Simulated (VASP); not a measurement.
Method: PBE GGA, VASP's PBE PAW potentials (set 64) (plane waves; VASP).

The input files of a VASP run:

POSCAR:
```
Na
3.7449330
 -0.5779310337   0.5737424408   0.5803577794
  0.5779310337  -0.5737424408   0.5803577794
  0.5779310337   0.5737424408  -0.5803577794
Na
1
Cartesian
  0.0000000000   0.0000000000   0.0000000000
```

### KPOINTS
```
K-points
0
G
 11 11 11
```

INCAR:
```
# general
SYSTEM  =  Na
PREC    =  Accurate
ENCUT   =  400
LREAL   =  F
LASPH   =  T
ISYM    =  -1

# electronic loop
EDIFF   =  1E-6
NELM    =  100
ALGO    =  Normal

# smearing
ISMEAR  =  1
SIGMA   =  0.1

# functional
GGA     =  PE

# ions
ISIF    =  2

# output
LWAVE   =  F
LCHARG  =  F
```

POTCAR, in this order: Na_pv (PBE.64 set). Program: vasp_std.

Problem. What will the output report for the number of irreducible k-points (NKPTS), number of bands (NBANDS), largest plane-wave count, FFT grid (NGX, NGY, NGZ)?

Solution. 
```json
{
  "number of irreducible k-points (NKPTS)": "1331",
  "number of bands (NBANDS)": "7",
  "largest_plane_wave_count": "744",
  "FFT grid (NGX, NGY, NGZ)": "24 × 24 × 24"
}
```

The compound is Na in the bcc structure. The cell was not relaxed at this level, and its lattice is slightly strained from cubic to orthorhombic (Immm). The run is one of a series of settings (ISYM = -1 against the base run), some of them coarse on purpose.
